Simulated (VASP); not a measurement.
# ThSi2 (P6/mmm) in VASP: notebook

ThSi2 is run at these levels: PBEsol; tasks: single point, relaxation of cell and atoms.

Everything below comes from runs of VASP 6.6.1. Logs are shortened: lines on timing, memory, paths and dates and some standing lists are left out, and cuts for length are marked.

## Step 1: The cell of the first run

It takes space group P6/mmm (No. 191, hexagonal). The conventional cell has a = 4.093 Å, b = 4.093 Å, c = 4.117 Å, α = 90.00°, β = 90.00°, γ = 120.00°. Within 4.2 Å of Th (site symmetry 6/mmm) lie 12 Si at 3.13 Å and 8 Th at 4.09 to 4.12 Å. Within 3.2 Å of Si (site symmetry -6m2) lie 3 Si at 2.36 Å and 6 Th at 3.13 Å.

## Step 2: Single point, PBEsol

File INCAR:

```
SYSTEM = ThSi2
  ALGO = Normal
  EDIFF = 1E-6
  ENCUT = 520
  GGA = PS
  ISIF = 2
  ISMEAR = 0
  LASPH = .TRUE.
  LCHARG = .FALSE.
  LREAL = .FALSE.
  LWAVE = .FALSE.
  NBANDS = 17
  NELM = 100
  PREC = Accurate
  SIGMA = 0.1
```

File KPOINTS:

```
k-points
0
G
  12 12 10
  0 0 0
```

File POSCAR:

```
ThSi2
1.0
    4.0926264803      0.0000000000      0.0000000000
   -2.0463132401      3.5443185001      0.0000000000
    0.0000000000      0.0000000000      4.1174272388
Th Si
1 2
Direct
    0.0000000000      0.0000000000      0.0000000000
    0.3333333333      0.6666666667      0.5000000000
    0.6666666667      0.3333333333      0.5000000000
```

Potentials or basis: VASP PAW PBE potentials, release 64 (Th, Si).

On the command line:

```sh
$ cat potpaw_PBE.64/Th/POTCAR potpaw_PBE.64/Si/POTCAR > POTCAR
$ mpirun -np 1 vasp_std > vasp.out
```

OUTCAR:

```text
SYSTEM = ThSi2
   EDIFF = 1E-6
   ENCUT = 520
   GGA = PS
   ISIF = 2
   ISMEAR = 0
   LASPH = .TRUE.
   LREAL = .FALSE.
   NELM = 100
   PREC = Accurate

 ion  position               nearest neighbor table
   1  0.000  0.000  0.000-   2 3.13   3 3.13   2 3.13   3 3.13   2 3.13   2 3.13   3 3.13   3 3.13
                             3 3.13   3 3.13   2 3.13   2 3.13
   2  0.333  0.667  0.500-   3 2.36   3 2.36   3 2.36   1 3.13   1 3.13   1 3.13   1 3.13   1 3.13
                             1 3.13
   3  0.667  0.333  0.500-   2 2.36   2 2.36   2 2.36   1 3.13   1 3.13   1 3.13   1 3.13   1 3.13
                             1 3.13

  LATTYP: Found a hexagonal cell.
 ALAT       =     4.0926264803
 C/A-ratio  =     1.0060598637

  Lattice vectors:

 A1 = (   4.0926264803,   0.0000000000,   0.0000000000)
 A2 = (  -2.0463132401,   3.5443185001,   0.0000000000)
 A3 = (   0.0000000000,   0.0000000000,   4.1174272388)

Analysis of symmetry for initial positions (statically):
=====================================================================
 Subroutine PRICEL returns:
 Original cell was already a primitive cell.

 Routine SETGRP: Setting up the symmetry group for a
 hexagonal supercell.

 Subroutine GETGRP returns: Found 24 space group operations
 (whereof 24 operations were pure point group operations)
 out of a pool of 24 trial point group operations.

The static configuration has the point symmetry D_6h.

Analysis of symmetry for dynamics (positions and initial velocities):
=====================================================================
 Subroutine PRICEL returns:
 Original cell was already a primitive cell.

 Routine SETGRP: Setting up the symmetry group for a
 hexagonal supercell.

 Subroutine GETGRP returns: Found 24 space group operations
 (whereof 24 operations were pure point group operations)
 out of a pool of 24 trial point group operations.

The dynamic configuration has the point symmetry D_6h.

 Subroutine INISYM returns: Found 24 space group operations
 (whereof 24 operations are pure point group operations),
 and found     1 'primitive' translations

----------------------------------------------------------------------------------------

                                     Primitive cell

  volume of cell :      59.7256

  direct lattice vectors                    reciprocal lattice vectors
     4.092626480  0.000000000  0.000000000     0.244341868  0.141070843  0.000000000
    -2.046313240  3.544318500  0.000000000     0.000000000  0.282141687  0.000000000
     0.000000000  0.000000000  4.117427239     0.000000000  0.000000000  0.242870108

  length of vectors
     4.092626480  4.092626480  4.117427239     0.282141687  0.282141687  0.242870108

  position of ions in fractional coordinates (direct lattice)
     0.000000000  0.000000000  0.000000000
     0.333333333  0.666666667  0.500000000
     0.666666667  0.333333333  0.500000000

  ion indices of the primitive-cell ions
   primitive index   ion index
                 1           1
                 2           2
                 3           3

----------------------------------------------------------------------------------------

 KPOINTS: k-points

Automatic generation of k-mesh.
 Grid dimensions read from file:
 generate k-points for:   12   12   10

 Generating k-lattice:

  Cartesian coordinates                     Fractional coordinates (reciprocal lattice)
     0.020361822  0.011755904  0.000000000     0.083333333  0.000000000  0.000000000
     0.000000000  0.023511807  0.000000000     0.000000000  0.083333333  0.000000000
     0.000000000  0.000000000  0.024287011     0.000000000  0.000000000  0.100000000

  Length of vectors
     0.023511807  0.023511807  0.024287011

  Shift w.r.t. Gamma in fractional coordinates (k-lattice)
     0.000000000  0.000000000  0.000000000

 Subroutine IBZKPT returns following result:
 ===========================================

 Found    114 irreducible k-points:

 Following reciprocal coordinates:
            Coordinates               Weight
  0.000000  0.000000  0.000000      1.000000
  0.083333  0.000000  0.000000      6.000000
  0.166667 -0.000000  0.000000      6.000000
  0.250000  0.000000  0.000000      6.000000
  0.333333  0.000000  0.000000      6.000000
  0.416667 -0.000000  0.000000      6.000000
[... 16 lines left out ...]
  0.250000  0.000000  0.100000     12.000000
  0.333333  0.000000  0.100000     12.000000
 [... further k-points ...]
   k-points           NKPTS =    114   k-points in BZ     NKDIM =    114   number of bands    NBANDS=     17
   number of dos      NEDOS =    301   number of ions     NIONS =      3
   total plane-waves  NPLWV =  28800
   dimension x,y,z NGX =    30 NGY =   30 NGZ =   32
   dimension x,y,z NGXF=    60 NGYF=   60 NGZF=   64
   ions per type =               1   2
   NGX,Y,Z   is equivalent  to a cutoff of  12.19, 12.19, 12.92 a.u.
   NGXF,Y,Z  is equivalent  to a cutoff of  24.37, 24.37, 25.84 a.u.
 SYSTEM =  ThSi2
   PREC   = accura    normal or accurate (medium, high low for compatibility)
   ISTART =      0    job   : 0-new  1-cont  2-samecut
   ICHARG =      2    charge: 1-file 2-atom 10-const
   ISPIN  =      1    spin polarized calculation?
   LNONCOLLINEAR =      F non collinear calculations
   LSORBIT =      F    spin-orbit coupling
   LASPH  =      T    aspherical Exc in radial PAW
   ENCUT  =  520.0 eV  38.22 Ry    6.18 a.u.   7.61  7.61  7.66*2*pi/ulx,y,z
   NELM   =    100;   NELMIN=  2; NELMDL= -5     # of ELM steps
   EDIFF  = 0.1E-05   stopping-criterion for ELM
   LREAL  =      F    real-space projection
   EDIFFG = 0.1E-04   stopping-criterion for IOM
   NSW    =      0    number of steps for IOM
   IBRION =     -1    ionic relax: 0-MD 1-quasi-New 2-CG
   NFREE  =      0    steps in history (QN), initial steepest desc. (CG)
   ISIF   =      2    stress and relaxation
   ISYM   =      2    0-nonsym 1-usesym 2-fastsym
   POTIM  = 0.5000    time-step for ionic-motion
   TEBEG  =    0.0;   TEEND  =   0.0 temperature during run
   PSTRESS=    0.0 pullay stress
   NELECT =      20.0000    total number of electrons
   NUPDOWN=      -1.0000    fix difference up-down
   EMIN   =  10.00;   EMAX   =-10.00  energy-range for DOS
   EFERMI =   0.00;   METHOD = LEGACY
   ISMEAR =     0;   SIGMA  =   0.10  broadening in eV -4-tet -1-fermi 0-gaus
   EFERMI_NEDOS =   21; number of points for ismear=-14 and -15
   IALGO  =     38    algorithm
   IMIX   =      4    mixing-type and parameters
     AMIX     =   0.40;   BMIX     =  1.00
     AMIX_MAG =   1.60;   BMIX_MAG =  1.00
  volume/ion in A,a.u.               =      19.91       134.35
  Fermi-wavevector in a.u.,A,eV,Ry     =   1.136836  2.148309 17.584123  1.292397
  Thomas-Fermi vector in A             =   2.273541
   LORBIT       =      0    0 simple, 1 ext, 2 COOP (PROOUT), +10 PAW based schemes
   GGA     = PS    functional components
   LHFCALC =     F    Hartree Fock is set to
   AEXX    =    0.0000 exact exchange contribution
   IVDW    =     0    specifies the selected vdW correction
   LEPSILON=     F    determine dielectric tensor
   LRPA    =     F    only Hartree local field effects (RPA)
 non-spin polarized calculation
 Gauss-broadening in eV      SIGMA  =   0.10
  energy-cutoff  :      520.00
  volume of cell :       59.73
 maximum number of plane-waves:      1636
   NGX = 15   NGY = 15   NGZ = 15

 number of electron      20.0000000 magnetization

 Free energy of the ion-electron system (eV)
  ---------------------------------------------------
  ext. energy  EPLUGINS =         0.00000000
  ---------------------------------------------------
  free energy    TOTEN  =       -21.65771745 eV

  energy without entropy =      -21.64950560  energy(sigma->0) =      -21.65361153

 E-fermi :   8.9631     XC(G=0): -11.1600

 val. band max:        8.9452297432   @ k =   0.0833   0.0833   0.0000
 cond. band min:       8.9630746451   @ k =   0.0833   0.0833   0.3000
 fundamental gap:      0.0178449019
 Fermi energy:         8.9630500264

 k-point     1 :       0.0000    0.0000    0.0000
  band No.  band energies     occupation
      1     -30.4286      2.00000
      2      -8.4274      2.00000
      3      -8.2145      2.00000
      4      -8.2145      2.00000
      5      -2.9627      2.00000
      6       5.3596      2.00000
[... 9 lines left out ...]
     16      11.7519      0.00000
     17      12.0804      0.00000

 k-point     2 :       0.0833    0.0000    0.0000
  band No.  band energies     occupation
      1     -30.4265      2.00000
      2      -8.4182      2.00000
      3      -8.2817      2.00000
      4      -8.2268      2.00000
      5      -2.8369      2.00000
      6       4.7513      2.00000
[... 9 lines left out ...]
     16      11.7730      0.00000
     17      12.0232      0.00000

 k-point     3 :       0.1667   -0.0000    0.0000
  band No.  band energies     occupation
      1     -30.4208      2.00000
      2      -8.4548      2.00000
      3      -8.3927      2.00000
      4      -8.2602      2.00000
      5      -2.4848      2.00000
      6       3.7715      2.00000
[... 9 lines left out ...]
     16      11.8001      0.00000
     17      12.0580      0.00000

 k-point     4 :       0.2500    0.0000    0.0000
  band No.  band energies     occupation
      1     -30.4130      2.00000
      2      -8.6711      2.00000
      3      -8.3574      2.00000
      4      -8.3051      2.00000
      5      -1.9615      2.00000
      6       2.8061      2.00000
[... 9 lines left out ...]
     16      11.8176      0.00000
     17      12.1633      0.00000
[... 343 lines left out ...]
      1     -30.4193      2.00000
      2      -8.4986      2.00000
      3      -8.4183      2.00000
      4      -8.2537      2.00000
      5      -2.3471      2.00000
      6       3.7947      2.00000
[... 9 lines left out ...]
     16      11.7239      0.00000
     17      12.0099      0.00000

 k-point    23 :       0.2500    0.0000    0.1000
  band No.  band energies     occupation
      1     -30.4115      2.00000
      2      -8.6636      2.00000
      3      -8.4234      2.00000
      4      -8.2982      2.00000
      5      -1.8595      2.00000
      6       2.8050      2.00000
[... 9 lines left out ...]
     16      11.7472      0.00000
     17      11.9667      0.00000

 k-point    24 :       0.3333    0.0000    0.1000
  band No.  band energies     occupation
      1     -30.4037      2.00000
      2      -8.8548      2.00000
      3      -8.3849      2.00000
      4      -8.3420      2.00000
      5      -1.2613      2.00000
      6       1.8756      2.00000
[... 9 lines left out ...]
     16      11.7668      0.00000
     17      12.0918      0.00000

 [... further k-points ...]
[... 5 lines left out ...]
  --------------------------------------------------------------------------------------
  -------------------------------------------------------------------------------------
  Total        0.0884929      0.0884929      0.0457402      0.0000000      0.0000000      0.0000000
  in kB        2.3738783      2.3738783      1.2270103      0.0000000      0.0000000      0.0000000
  external PRESSURE =       1.9915890 kB  Pullay stress =       0.0000000 kB

 VOLUME and BASIS-vectors are now :
 -----------------------------------------------------------------------------
  energy-cutoff  :      520.00
  volume of cell :       59.73
      direct lattice vectors                 reciprocal lattice vectors
     4.092626480  0.000000000  0.000000000     0.244341868  0.141070843  0.000000000
    -2.046313240  3.544318500  0.000000000     0.000000000  0.282141687  0.000000000
     0.000000000  0.000000000  4.117427239     0.000000000  0.000000000  0.242870108

 POSITION                                       TOTAL-FORCE (eV/Angst)
 -----------------------------------------------------------------------------------
      0.00000      0.00000      0.00000        -0.000000      0.000000      0.000000
     -0.00000      2.36288      2.05871         0.000000     -0.000000      0.000000
      2.04631      1.18144      2.05871        -0.000000      0.000000      0.000000
 -----------------------------------------------------------------------------------
    total drift:                                0.000000     -0.000000      0.000000

  FREE ENERGIE OF THE ION-ELECTRON SYSTEM (eV)
  ---------------------------------------------------
  free  energy   TOTEN  =       -21.6577174543 eV

  energy  without entropy=      -21.6495055968  energy(sigma->0) =      -21.65361153
```

It took 46 s on 1 thread of Intel Xeon 6975P-C (Granite Rapids), shared host; peak memory 0.28 GiB.

Results:

```
Free energy            : -21.6577 eV
Pressure               : 0.2 GPa
Band gap on the k mesh : zero (bands 10 and 11 overlap by 2.22 eV)
```

Caveat: the PAW data sets were made with another functional, which shifts forces and pressure a little; spin-orbit coupling is left out, which moves the levels of the heavy elements.

## Step 3: Relaxation of cell and atoms, PBEsol

This run uses another cell than the first one, of 19.82 Å³/atom.

File INCAR:

```
SYSTEM = ThSi2
  PREC = Accurate
  ENCUT = 600
  EDIFF = 1E-6
  ISMEAR = 0
  SIGMA = 0.1
  LREAL = .FALSE.
  LASPH = .TRUE.
  NELM = 100
  ALGO = Normal
  ISIF = 3
  LWAVE = .FALSE.
  LCHARG = .FALSE.
  GGA = PS
  IBRION = 2
  NSW = 100
  EDIFFG = -0.005
```

File KPOINTS:

```
regular mesh
0
G
  12 12 10
  0 0 0
```

File POSCAR:

```
ThSi2
1.0
    4.0949271169      0.0000000000      0.0000000000
   -2.0474635584      3.5463109099      0.0000000000
    0.0000000000      0.0000000000      4.0947984121
Th Si
1 2
Direct
    0.0000000000      0.0000000000      0.0000000000
    0.3333333333      0.6666666667      0.5000000000
    0.6666666667      0.3333333333      0.5000000000
```

Potentials or basis: VASP PAW PBE potentials, release 64 (Th, Si).

On the command line:

```sh
$ cat potpaw_PBE.64/Th/POTCAR potpaw_PBE.64/Si/POTCAR > POTCAR
$ mpirun -np 1 vasp_std > vasp.out
```

It took 2.5 min on 1 thread of Intel Xeon 6975P-C (Granite Rapids), shared host; peak memory 0.33 GiB.

Results (log left out):

```yaml
Free_energy: -21.6577 eV
Relaxed_volume: 19.94 Å³/atom
Relaxed_cell: a = 4.096 Å, b = 4.096 Å, c = 4.117 Å, α = 90.00°, β = 90.00°, γ = 120.00°
Space_group_after_relaxing_to_0.1_Å: P6/mmm (No. 191)
Energy_gained_by_relaxing: 0.4 meV/atom
Ionic_steps: 6
Pressure_after_relaxing: 0.0 GPa
Band_gap_on_the_k_mesh: zero (bands 10 and 11 overlap by 2.22 eV)
```

The path:
```tsv
step	energy change (eV)	largest force (eV/Å)	pressure (GPa)	volume (Å³)
1	0.0000	0.0000	0.77	59.46
2	0.0003	0.0000	-0.90	60.28
3	-0.0009	0.0000	-0.05	59.84
4	-0.0009	0.0000	-0.06	59.85
5	-0.0011	0.0000	-0.03	59.82
6	-0.0011	0.0000	0.00	59.81
```

Final structure:
```
CELL_PARAMETERS angstrom
4.09559 0.00000 0.00000
-2.04780 3.54689 0.00000
0.00000 0.00000 4.11704
ATOMIC_POSITIONS crystal
Th 0.00000 0.00000 0.00000
Si 0.33333 0.66667 0.50000
Si 0.66667 0.33333 0.50000
```

Levels at points of the mesh, in eV from the Fermi level:
```tsv
k point	band 7	band 8	band 9	band 10	band 11	band 12	band 13	band 14
(0.00, 0.00, 0.00)	-3.60	-2.22	-2.04	-1.92	0.31	0.31	1.82	1.82
(0.50, 0.00, 0.00)	-3.62	-3.13	-3.08	-0.31	1.29	1.33	1.90	2.43
(0.00, 0.00, 0.50)	-2.93	-2.93	-1.48	-1.48	-0.39	0.11	0.11	0.21
(0.50, 0.00, 0.50)	-4.77	-3.78	-1.76	-0.19	1.92	2.20	2.37	2.45
```

Caveat: the PAW data sets were made with another functional, which shifts forces and pressure a little; spin-orbit coupling is left out, which moves the levels of the heavy elements.
